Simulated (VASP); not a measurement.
# CoGe2 (Fd-3m) in VASP: relaxation of cell and atoms with PBE

Aim: the relaxation of cell and atoms of CoGe2 with PBE.

All numbers are computed with VASP 6.6.1; they aren't measurements. Logs are shortened: lines on timing, memory, paths and dates and some standing lists are left out, and cuts for length are marked.

## 1. The cell of the first run

It takes space group Fd-3m (No. 227, cubic). Conventional cell: a = 9.963 Å, b = 9.963 Å, c = 9.963 Å, α = 90.00°, β = 90.00°, γ = 90.00°. Co (site symmetry -43m) has 4 Ge at 2.16 Å within 2.9 Å. Within 2.9 Å of Ge (site symmetry -3m) lie 2 Co at 2.16 Å.

The cell was built from a structure type or drawn by symmetry, and may not be a known phase.

## 2. Relaxation of cell and atoms, PBE

File INCAR:

```
PREC = Accurate ; ENCUT = 600
EDIFF = 1E-7 ; ISMEAR = 0
SIGMA = 0.1 ; LREAL = F
LASPH = T ; NELM = 120
ALGO = Normal ; ISIF = 3
LWAVE = F ; LCHARG = F
GGA = PE ; IBRION = 2
NSW = 100 ; EDIFFG = -0.01
GGA_COMPAT = F ; NELMIN = 4
```

File KPOINTS:

```
Automatic mesh
0
Gamma
  8 8 8
```

File POSCAR:

```
CoGe2
1.0
    0.0000000000      4.9813775560      4.9813775560
    4.9813775560      0.0000000000      4.9813775560
    4.9813775560      4.9813775560      0.0000000000
Co Ge
2 4
Direct
    0.5000000000      0.5000000000      0.5000000000
    0.7500000000      0.7500000000      0.7500000000
    0.6250000000      0.6250000000      0.6250000000
    0.1250000000      0.6250000000      0.6250000000
    0.6250000000      0.6250000000      0.1250000000
    0.6250000000      0.1250000000      0.6250000000
```

Potentials or basis: VASP PAW PBE potentials, release 64 (Co, Ge_d).

On the command line:

```console
$ cat potpaw_PBE.64/Co/POTCAR potpaw_PBE.64/Ge_d/POTCAR > POTCAR
$ mpirun -np 1 vasp_std > vasp.out
```

OUTCAR:

```text
PREC = Accurate
   ENCUT = 600
   EDIFF = 1E-7
   ISMEAR = 0
   LREAL = F
   LASPH = T
   NELM = 120
   ISIF = 3
   GGA = PE
   IBRION = 2
   NSW = 100
   EDIFFG = -0.01
   NELMIN = 4

 ion  position               nearest neighbor table
   1  0.500  0.500  0.500-   3 2.16   4 2.16   5 2.16   6 2.16
   2  0.750  0.750  0.750-   3 2.16   4 2.16   5 2.16   6 2.16
   3  0.625  0.625  0.625-   1 2.16   2 2.16
   4  0.125  0.625  0.625-   1 2.16   2 2.16
   5  0.625  0.625  0.125-   1 2.16   2 2.16
   6  0.625  0.125  0.625-   1 2.16   2 2.16

  LATTYP: Found a face centered cubic cell.
 ALAT       =     9.9627551120

  Lattice vectors:

 A1 = (   0.0000000000,   4.9813775560,   4.9813775560)
 A2 = (   4.9813775560,   0.0000000000,   4.9813775560)
 A3 = (   4.9813775560,   4.9813775560,   0.0000000000)

Analysis of symmetry for initial positions (statically):
=====================================================================
 Subroutine PRICEL returns:
 Original cell was already a primitive cell.

 Routine SETGRP: Setting up the symmetry group for a
 face centered cubic supercell.

 Subroutine GETGRP returns: Found 48 space group operations
 (whereof 24 operations were pure point group operations)
 out of a pool of 48 trial point group operations.

The static configuration has the point symmetry T_d .
 The point group associated with its full space group is O_h .

Analysis of symmetry for dynamics (positions and initial velocities):
=====================================================================
 Subroutine PRICEL returns:
 Original cell was already a primitive cell.

 Routine SETGRP: Setting up the symmetry group for a
 face centered cubic supercell.

 Subroutine GETGRP returns: Found 48 space group operations
 (whereof 24 operations were pure point group operations)
 out of a pool of 48 trial point group operations.

The dynamic configuration has the point symmetry T_d .
 The point group associated with its full space group is O_h .

 Subroutine INISYM returns: Found 48 space group operations
 (whereof 24 operations are pure point group operations),
 and found     1 'primitive' translations

----------------------------------------------------------------------------------------

                                     Primitive cell

  volume of cell :     247.2170

  direct lattice vectors                    reciprocal lattice vectors
     0.000000000  4.981377556  4.981377556    -0.100373841  0.100373841  0.100373841
     4.981377556  0.000000000  4.981377556     0.100373841 -0.100373841  0.100373841
     4.981377556  4.981377556  0.000000000     0.100373841  0.100373841 -0.100373841

  length of vectors
     7.044731699  7.044731699  7.044731699     0.173852593  0.173852593  0.173852593

  position of ions in fractional coordinates (direct lattice)
     0.500000000  0.500000000  0.500000000
     0.750000000  0.750000000  0.750000000
     0.625000000  0.625000000  0.625000000
     0.125000000  0.625000000  0.625000000
     0.625000000  0.625000000  0.125000000
     0.625000000  0.125000000  0.625000000

  ion indices of the primitive-cell ions
   primitive index   ion index
                 1           1
                 2           2
                 3           3
                 4           4
                 5           5
                 6           6

----------------------------------------------------------------------------------------

 KPOINTS: Automatic mesh

Automatic generation of k-mesh.
 Grid dimensions read from file:
 generate k-points for:    8    8    8

 Generating k-lattice:

  Cartesian coordinates                     Fractional coordinates (reciprocal lattice)
    -0.012546730  0.012546730  0.012546730     0.125000000  0.000000000  0.000000000
     0.012546730 -0.012546730  0.012546730     0.000000000  0.125000000  0.000000000
     0.012546730  0.012546730 -0.012546730     0.000000000  0.000000000  0.125000000

  Length of vectors
     0.021731574  0.021731574  0.021731574

  Shift w.r.t. Gamma in fractional coordinates (k-lattice)
     0.000000000  0.000000000  0.000000000

 Subroutine IBZKPT returns following result:
 ===========================================

 Found     29 irreducible k-points:

 Following reciprocal coordinates:
            Coordinates               Weight
  0.000000  0.000000  0.000000      1.000000
  0.125000  0.000000  0.000000      8.000000
  0.250000  0.000000  0.000000      8.000000
  0.375000  0.000000  0.000000      8.000000
  0.500000  0.000000  0.000000      4.000000
  0.125000  0.125000  0.000000      6.000000
[... 16 lines left out ...]
  0.500000  0.250000  0.125000     48.000000
 -0.375000  0.250000  0.125000     24.000000
 [... further k-points ...]
   k-points           NKPTS =     29   k-points in BZ     NKDIM =     29   number of bands    NBANDS=     44
   number of dos      NEDOS =    301   number of ions     NIONS =      6
   total plane-waves  NPLWV = 175616
   dimension x,y,z NGX =    56 NGY =   56 NGZ =   56
   dimension x,y,z NGXF=   112 NGYF=  112 NGZF=  112
   ions per type =               2   4
   NGX,Y,Z   is equivalent  to a cutoff of  13.22, 13.22, 13.22 a.u.
   NGXF,Y,Z  is equivalent  to a cutoff of  26.43, 26.43, 26.43 a.u.
 SYSTEM =  unknown system
   PREC   = accura    normal or accurate (medium, high low for compatibility)
   ISTART =      0    job   : 0-new  1-cont  2-samecut
   ICHARG =      2    charge: 1-file 2-atom 10-const
   ISPIN  =      1    spin polarized calculation?
   LNONCOLLINEAR =      F non collinear calculations
   LSORBIT =      F    spin-orbit coupling
   LASPH  =      T    aspherical Exc in radial PAW
   ENCUT  =  600.0 eV  44.10 Ry    6.64 a.u.  14.07 14.07 14.07*2*pi/ulx,y,z
   NELM   =    120;   NELMIN=  4; NELMDL= -5     # of ELM steps
   EDIFF  = 0.1E-06   stopping-criterion for ELM
   LREAL  =      F    real-space projection
   EDIFFG = -.1E-01   stopping-criterion for IOM
   NSW    =    100    number of steps for IOM
   IBRION =      2    ionic relax: 0-MD 1-quasi-New 2-CG
   NFREE  =      1    steps in history (QN), initial steepest desc. (CG)
   ISIF   =      3    stress and relaxation
   ISYM   =      2    0-nonsym 1-usesym 2-fastsym
   POTIM  = 0.5000    time-step for ionic-motion
   TEBEG  =    0.0;   TEEND  =   0.0 temperature during run
   PSTRESS=    0.0 pullay stress
   NELECT =      74.0000    total number of electrons
   NUPDOWN=      -1.0000    fix difference up-down
   EMIN   =  10.00;   EMAX   =-10.00  energy-range for DOS
   EFERMI =   0.00;   METHOD = LEGACY
   ISMEAR =     0;   SIGMA  =   0.10  broadening in eV -4-tet -1-fermi 0-gaus
   EFERMI_NEDOS =   21; number of points for ismear=-14 and -15
   IALGO  =     38    algorithm
   IMIX   =      4    mixing-type and parameters
     AMIX     =   0.40;   BMIX     =  1.00
     AMIX_MAG =   1.60;   BMIX_MAG =  1.00
  volume/ion in A,a.u.               =      41.20       278.05
  Fermi-wavevector in a.u.,A,eV,Ry     =   1.095114  2.069465 16.317119  1.199274
  Thomas-Fermi vector in A             =   2.231431
   LORBIT       =      0    0 simple, 1 ext, 2 COOP (PROOUT), +10 PAW based schemes
   GGA     = PE    functional components
   LHFCALC =     F    Hartree Fock is set to
   AEXX    =    0.0000 exact exchange contribution
   IVDW    =     0    specifies the selected vdW correction
   LEPSILON=     F    determine dielectric tensor
   LRPA    =     F    only Hartree local field effects (RPA)
 conjugate gradient relaxation of ions
 non-spin polarized calculation
 Gauss-broadening in eV      SIGMA  =   0.10
  energy-cutoff  :      600.00
  volume of cell :      247.22
 maximum number of plane-waves:      8291
   NGX = 29   NGY = 29   NGZ = 29

--------------------------------------- Ionic step        1  -------------------------------------------

 number of electron      74.0000058 magnetization

 Free energy of the ion-electron system (eV)
  ---------------------------------------------------
  ext. energy  EPLUGINS =         0.00000000
  ---------------------------------------------------
  free energy    TOTEN  =       -29.09863024 eV

  energy without entropy =      -29.08298843  energy(sigma->0) =      -29.09080933

------------------------ aborting loop because EDIFF is reached ----------------------------------------

  FORCE on cell =-STRESS in cart. coord.  units (eV):
  Direction    XX          YY          ZZ          XY          YZ          ZX
  --------------------------------------------------------------------------------------
  -------------------------------------------------------------------------------------
  Total        0.3833406      0.3833406      0.3833406      0.0000000      0.0000000     -0.0000000
  in kB        2.4843740      2.4843740      2.4843740      0.0000000      0.0000000     -0.0000000
  external PRESSURE =       2.4843740 kB  Pullay stress =       0.0000000 kB
[... 65 lines left out ...]
  energy  without entropy=      -29.0839244876  energy(sigma->0) =      -29.09178114

--------------------------------------- Ionic step        3  -------------------------------------------

 number of electron      74.0000064 magnetization

 Free energy of the ion-electron system (eV)
  ---------------------------------------------------
  ext. energy  EPLUGINS =         0.00000000
  ---------------------------------------------------
  free energy    TOTEN  =       -29.09986168 eV

  energy without entropy =      -29.08416985  energy(sigma->0) =      -29.09201576

 E-fermi :  -0.0886     XC(G=0):  -6.4243

 val. band max:       -0.0928328528   @ k =   0.3750   0.2500   0.0000
 cond. band min:      -0.0536293119   @ k =  -0.3750   0.3750   0.0000
 fundamental gap:      0.0392035409
 Fermi energy:        -0.0886366978

 k-point     1 :       0.0000    0.0000    0.0000
  band No.  band energies     occupation
      1     -24.3987      2.00000
      2     -24.3987      2.00000
      3     -24.3987      2.00000
      4     -24.3973      2.00000
      5     -24.3973      2.00000
      6     -24.3936      2.00000
[... 1117 lines left out ...]
     43       2.3940      0.00000
     44       2.8221      0.00000

 [... further k-points ...]

------------------------ aborting loop because EDIFF is reached ----------------------------------------

  FORCE on cell =-STRESS in cart. coord.  units (eV):
  Direction    XX          YY          ZZ          XY          YZ          ZX
  --------------------------------------------------------------------------------------
  -------------------------------------------------------------------------------------
  Total        0.0066971      0.0066971      0.0066971      0.0000000      0.0000000     -0.0000000
  in kB        0.0431241      0.0431241      0.0431241      0.0000000      0.0000000     -0.0000000
  external PRESSURE =       0.0431241 kB  Pullay stress =       0.0000000 kB
[... 21 lines left out ...]
  FREE ENERGIE OF THE ION-ELECTRON SYSTEM (eV)
  ---------------------------------------------------
  free  energy   TOTEN  =       -29.0998616758 eV

  energy  without entropy=      -29.0841698480  energy(sigma->0) =      -29.09201576

 reached required accuracy - stopping structural energy minimisation
```

It took 41 min on 1 thread of Intel Xeon 8259CL, shared host; peak memory 0.66 GiB.

What came out:

```yaml
Free_energy: -29.0999 eV
Relaxed_volume: 41.47 Å³/atom
Relaxed_cell: a = 7.060 Å, b = 7.060 Å, c = 7.060 Å, α = 60.00°, β = 60.00°, γ = 60.00°
Space_group_after_relaxing_to_0.1_Å: Fd-3m (No. 227)
Energy_gained_by_relaxing: 0.2 meV/atom
Ionic_steps: 3
Pressure_after_relaxing: 0.0 GPa
Band_gap_on_the_k_mesh: zero (bands 37 and 38 overlap by 1.25 eV)
```

Step by step:
```
step  energy change (eV)  largest force (eV/Å)  pressure (GPa)  volume (Å³)
   1              0.0000                0.0000            0.25       247.22
   2             -0.0010                0.0000           -0.11       249.51
   3             -0.0012                0.0000            0.00       248.82
```

Final structure:
```xyz
6
Lattice="0.0000 4.9921 4.9921 4.9921 0.0000 4.9921 4.9921 4.9921 0.0000" Properties=species:S:1:pos:R:3 pbc="T T T"
Co    4.9921    4.9921    4.9921
Co    7.4882    7.4882    7.4882
Ge    6.2401    6.2401    6.2401
Ge    6.2401    3.7441    3.7441
Ge    3.7441    3.7441    6.2401
Ge    3.7441    6.2401    3.7441
```

Caveat: the run has no spin polarisation. Spin polarisation is off, so any magnetic state and its effect on volume and gap are missing.
